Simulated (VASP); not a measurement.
# LaS in VASP: further runs, part 2 of 2

VASP 6.6.1. Earlier steps stand in the parts before.

## Step 4: Single point, PBEsol (25.59 Å³/atom)

This run uses another cell than the first one, of 25.59 Å³/atom.

INCAR

```
PREC     = Accurate       # precision mode
ENCUT    = 520            # plane-wave cutoff, eV
EDIFF    = 1E-6           # SCF threshold, eV
ISMEAR   = 0              # smearing method
SIGMA    = 0.05           # smearing width, eV
LREAL    = False          # projectors in reciprocal space
LASPH    = True           # aspherical terms in the spheres
NELM     = 80             # most SCF steps
ALGO     = Normal         # electronic algorithm
ISIF     = 2              # what is computed and relaxed
LWAVE    = False          # write WAVECAR
LCHARG   = True           # write CHGCAR
GGA      = PS             # functional
LELF     = True           # ELF
LVHAR    = True         
NBANDS   = 25             # bands
```

KPOINTS

```
Automatic mesh
0
Gamma
  8 8 6
```

POSCAR

```
LaS
1.0
    4.1007766837      0.0000000000      0.0000000000
   -2.0503883419      3.5513767833      0.0000000000
    0.0000000000      0.0000000000      7.0276545907
La S
2 2
Direct
    0.3333333333      0.6666666667      0.2500000000
    0.6666666667      0.3333333333      0.7500000000
    0.0000000000      0.0000000000      0.0000000000
    0.0000000000      0.0000000000      0.5000000000
```

Started as:

```bash
$ cat potpaw_PBE.64/La/POTCAR potpaw_PBE.64/S/POTCAR > POTCAR
$ mpirun -np 1 vasp_std > vasp.out
```

Wall time 61 s (1 thread of Intel Xeon 6975P-C (Granite Rapids), shared host); peak memory 0.28 GiB.

The run converged. Its results:

* Free energy: -28.0858 eV
* Pressure: -3.2 GPa
* Band gap on the k mesh: zero (bands 17 and 18 overlap by 1.02 eV)

Stress tensor (GPa, compression positive):
```
-3.18  0.00  0.00
 0.00 -3.18  0.00
 0.00  0.00 -3.10
```

Levels at points of the mesh, in eV from the Fermi level:
| k point | band 15 | band 16 | band 17 | band 18 | band 19 | band 20 |
| --- | --- | --- | --- | --- | --- | --- |
| (0.00, 0.00, 0.00) | -3.70 | -2.41 | -0.35 | 0.46 | 0.51 | 0.51 |
| (0.50, 0.00, 0.00) | -3.25 | -2.75 | -1.31 | 0.72 | 1.43 | 1.45 |
| (0.00, 0.00, 0.50) | -3.88 | -3.88 | 0.85 | 0.85 | 1.21 | 1.21 |
| (0.50, 0.00, 0.50) | -3.90 | -3.90 | -0.12 | -0.12 | 1.58 | 1.58 |

Caveat: the pressure is far from zero, so the cell isn’t at rest at this level; the potentials were made for another functional, which shifts forces and pressure; spin-orbit coupling is left out, which moves the levels of the heavy elements.

## Step 5: Single point, PBEsol (atom 1 (La) moved 0.12 Å along y)

INCAR

```
SYSTEM = LaS
ALGO = Normal ; EDIFF = 1E-7
ENCUT = 520 ; GGA = PS
ISIF = 2 ; ISMEAR = 0
LASPH = .True. ; LCHARG = .True.
LELF = .True. ; LREAL = .False.
LVHAR = .True. ; LWAVE = .False.
NBANDS = 25 ; NELM = 80
PREC = Accurate ; SIGMA = 0.05
```

KPOINTS

```
k-points
0
Gamma
  8 8 6
  0 0 0
```

POSCAR

```
LaS
1.0
    4.0410650935      0.0000000000      0.0000000000
   -2.0205325468      3.4996650293      0.0000000000
    0.0000000000      0.0000000000      6.9585317842
La S
2 2
Direct
    0.3504778313      0.7009556626      0.2500000000
    0.6666666667      0.3333333333      0.7500000000
    0.0000000000      0.0000000000      0.0000000000
    0.0000000000      0.0000000000      0.5000000000
```

Started as:

```bash
$ cat potpaw_PBE.64/La/POTCAR potpaw_PBE.64/S/POTCAR > POTCAR
$ mpirun -np 1 vasp_std > vasp.out
```

Wall time 2.1 min (1 thread of Intel Xeon 6975P-C (Granite Rapids), shared host); peak memory 0.35 GiB.

Results (log left out):

```
Free energy            : -28.0861 eV
Pressure               : 0.1 GPa
Largest force          : 0.650 eV/Å
Band gap on the k mesh : zero (bands 17 and 18 overlap by 1.07 eV)
```

Forces in eV/Å, atoms in the order of the input:
```
La   0.000 -0.650  0.000
La   0.000  0.019  0.000
S    0.000  0.315 -0.044
S    0.000  0.315  0.044
```

Stress tensor (GPa, compression positive):
```
 0.72  0.00  0.00
 0.00 -0.55  0.00
 0.00  0.00  0.19
```

Levels at points of the mesh, in eV from the Fermi level:
```csv
k point,band 14,band 15,band 16,band 17,band 18,band 19,band 20,band 21
"(0.00, 0.00, 0.00)",-3.89,-3.64,-2.43,-0.45,0.47,0.48,0.60,0.74
"(0.50, 0.00, 0.00)",-4.32,-3.24,-2.79,-1.37,0.73,1.48,1.56,1.70
"(0.00, 0.50, 0.00)",-4.40,-3.23,-2.74,-1.37,0.72,1.53,1.62,1.69
"(0.00, 0.00, 0.50)",-3.97,-3.89,-3.82,0.88,0.92,1.16,1.18,1.25
"(0.50, 0.00, 0.50)",-4.35,-3.92,-3.88,-0.16,-0.11,1.70,1.70,1.75
"(0.00, 0.50, 0.50)",-4.31,-4.06,-3.95,-0.14,0.00,1.71,1.73,1.76
```

Caveat: the cell differs from its parent crystal (atom 1 (La) moved 0.12 Å along y); the PAW data sets were made with another functional, which shifts forces and pressure a little; spin-orbit coupling is left out, which moves the levels of the heavy elements.

## Step 6: Relaxation of shape and atoms at fixed volume, PBEsol (25.59 Å³/atom)

This run uses another cell than the first one, of 25.59 Å³/atom.

INCAR

```
SYSTEM = LaS
PREC = Accurate
ENCUT = 600
EDIFF = 1E-6
ISMEAR = 0
SIGMA = 0.05
LREAL = .FALSE.
LASPH = .TRUE.
NELM = 80
ALGO = Normal
ISIF = 4
LWAVE = .FALSE.
LCHARG = .FALSE.
GGA = PS
IBRION = 2
NSW = 60
EDIFFG = -0.01
```

KPOINTS

```
Automatic mesh
0
G
  8 8 6
  0 0 0
```

POSCAR

```
LaS
1.0
    4.0942431009      0.0000000000      0.0000000000
   -2.0471215505      3.5457185346      0.0000000000
    0.0000000000      0.0000000000      7.0501019140
La S
2 2
Direct
    0.3333333333      0.6666666667      0.2500000000
    0.6666666667      0.3333333333      0.7500000000
    0.0000000000      0.0000000000      0.0000000000
    0.0000000000      0.0000000000      0.5000000000
```

Potentials or basis: VASP PAW PBE potentials, release 64 (La, S).

Started as:

```bash
$ cat potpaw_PBE.64/La/POTCAR potpaw_PBE.64/S/POTCAR > POTCAR
$ mpirun -np 1 vasp_std > vasp.out
```

Wall time 94 s (1 thread of Intel Xeon 6975P-C (Granite Rapids), shared host); peak memory 0.33 GiB.

The run converged. Its results:

```yaml
Free_energy: -28.0870 eV
Energy_gained_by_relaxing: 0.0 meV/atom
Ionic_steps: 3
Pressure_after_relaxing: -3.1 GPa
Band_gap_on_the_k_mesh: zero (bands 17 and 18 overlap by 1.02 eV)
```

The path:
| step | energy change (eV) | largest force (eV/Å) | pressure (GPa) | volume (Å³) |
| --- | --- | --- | --- | --- |
| 1 | 0.0000 | 0.0000 | -3.15 | 102.35 |
| 2 | -0.0001 | 0.0000 | -3.14 | 102.35 |
| 3 | -0.0002 | 0.0000 | -3.14 | 102.35 |

Final structure:
```yaml
crystal:
  lattice:
    - [4.09816, 0.00000, 0.00000]
    - [-2.04908, 3.54911, 0.00000]
    - [0.00000, 0.00000, 7.03662]
  atoms:
    - { symbol: La, position: [0.33333, 0.66667, 0.25000] }
    - { symbol: La, position: [0.66667, 0.33333, 0.75000] }
    - { symbol: S, position: [0.00000, 0.00000, 0.00000] }
    - { symbol: S, position: [0.00000, 0.00000, 0.50000] }
```

Levels at points of the mesh, in eV from the Fermi level:
```tsv
k point	band 13	band 14	band 15	band 16	band 17	band 18	band 19	band 20	band 21
(0.00, 0.00, 0.00)	-3.95	-3.69	-3.69	-2.42	-0.36	0.46	0.51	0.51	0.70
(0.50, 0.00, 0.00)	-4.37	-4.34	-3.24	-2.76	-1.31	0.71	1.42	1.45	1.57
(0.00, 0.00, 0.50)	-3.87	-3.87	-3.87	-3.87	0.85	0.85	1.21	1.24	1.26
(0.50, 0.00, 0.50)	-4.29	-4.29	-3.90	-3.90	-0.12	-0.12	1.58	1.58	1.63
```

Caveat: the PAW data sets were made with another functional, which shifts forces and pressure a little; spin-orbit coupling is left out, which moves the levels of the heavy elements.

## Step 7: Relaxation of shape and atoms at fixed volume, PBEsol (23.62 Å³/atom)

This run uses another cell than the first one, of 23.62 Å³/atom.

INCAR

```
  ALGO = Normal
  EDIFF = 1E-6
  EDIFFG = -0.01
  ENCUT = 600
  GGA = PS
  IBRION = 2
  ISIF = 4
  ISMEAR = 0
  LASPH = True
  LCHARG = False
  LREAL = False
  LWAVE = False
  NELM = 100
  NSW = 60
  PREC = Accurate
  SIGMA = 0.05
```

KPOINTS

```
k-points
0
Gamma
  8 8 6
```

POSCAR

```
LaS
1.0
    3.9812918983      0.0000000000      0.0000000000
   -1.9906459491      3.4478999238      0.0000000000
    0.0000000000      0.0000000000      6.8822825789
La S
2 2
Direct
    0.3333333333      0.6666666667      0.2500000000
    0.6666666667      0.3333333333      0.7500000000
    0.0000000000      0.0000000000      0.0000000000
    0.0000000000      0.0000000000      0.5000000000
```

Started as:

```bash
$ cat potpaw_PBE.64/La/POTCAR potpaw_PBE.64/S/POTCAR > POTCAR
$ mpirun -np 1 vasp_std > vasp.out
```

It took 47 s on 1 thread of Intel Xeon 6975P-C (Granite Rapids), shared host; peak memory 0.29 GiB.

It converged, with:

* Free energy: -28.0832 eV
* Pressure after relaxing: 3.7 GPa
* Band gap on the k mesh: zero (bands 17 and 18 overlap by 1.19 eV)

Final structure:
```yaml
crystal:
  lattice:
    - [3.98129, 0.00000, 0.00000]
    - [-1.99065, 3.44790, 0.00000]
    - [0.00000, 0.00000, 6.88228]
  atoms:
    - { symbol: La, position: [0.33333, 0.66667, 0.25000] }
    - { symbol: La, position: [0.66667, 0.33333, 0.75000] }
    - { symbol: S, position: [0.00000, 0.00000, 0.00000] }
    - { symbol: S, position: [0.00000, 0.00000, 0.50000] }
```

Levels at points of the mesh, in eV from the Fermi level:
```
           k point  band 13  band 14  band 15  band 16  band 17  band 18  band 19  band 20  band 21
(0.00, 0.00, 0.00)    -4.05    -3.81    -3.81    -2.40    -0.51     0.49     0.49     0.69     0.78
(0.50, 0.00, 0.00)    -4.49    -4.32    -3.18    -2.75    -1.45     0.76     1.65     1.68     1.83
(0.00, 0.00, 0.50)    -3.99    -3.99    -3.99    -3.99     1.01     1.01     1.32     1.38     1.39
(0.50, 0.00, 0.50)    -4.45    -4.45    -3.99    -3.99    -0.09    -0.09     1.85     1.86     1.90
```

Caveat: the relaxation stopped at its first step, so nothing moved; the PAW data sets were made with another functional, which shifts forces and pressure a little; spin-orbit coupling is left out, which moves the levels of the heavy elements.

## Step 8: Overview

```csv
task,cell,cutoff (eV),gap on the mesh (eV),pressure (GPa)
single point,"a = 4.009, b = 4.009, c = 6.930 Å, angles 90.0, 90.0, 120.0°, 4 atoms, atomic positions A",520,none,1.7
single point,"a = 4.068, b = 4.068, c = 7.005 Å, angles 90.0, 90.0, 120.0°, 4 atoms, atomic positions A",520,none,-1.7
single point,"a = 4.101, b = 4.101, c = 7.028 Å, angles 90.0, 90.0, 120.0°, 4 atoms, atomic positions A",520,none,-3.2
single point,"a = 4.041, b = 4.041, c = 6.959 Å, angles 90.0, 90.0, 120.0°, 4 atoms, atomic positions B",520,none,0.1
relaxation of shape and atoms at fixed volume,"relaxed from a = 4.094, b = 4.094, c = 7.050 Å, angles 90.0, 90.0, 120.0°, 4 atoms, atomic positions A",600,none,-3.1
relaxation of shape and atoms at fixed volume,"relaxed from a = 3.981, b = 3.981, c = 6.882 Å, angles 90.0, 90.0, 120.0°, 4 atoms, atomic positions A",600,none,3.7
```

Alike in all rows: level PBEsol; potentials or basis VASP PAW PBE potentials, release 64 (La, S); no spin polarisation; k mesh 8 × 8 × 6; smearing gaussian 0.05 eV.

Caveats: spin-orbit coupling is left out, which moves the levels of the heavy elements; the PAW data sets were made with another functional, which shifts forces and pressure a little (at least some runs); the pressure is far from zero, so the cell isn’t at rest at this level (at least some runs); the potentials were made for another functional, which shifts forces and pressure (at least some runs); the relaxation stopped at its first step, so nothing moved (at least some runs).

Total energies depend on the potentials used, so only differences within one code and one set of settings carry meaning.
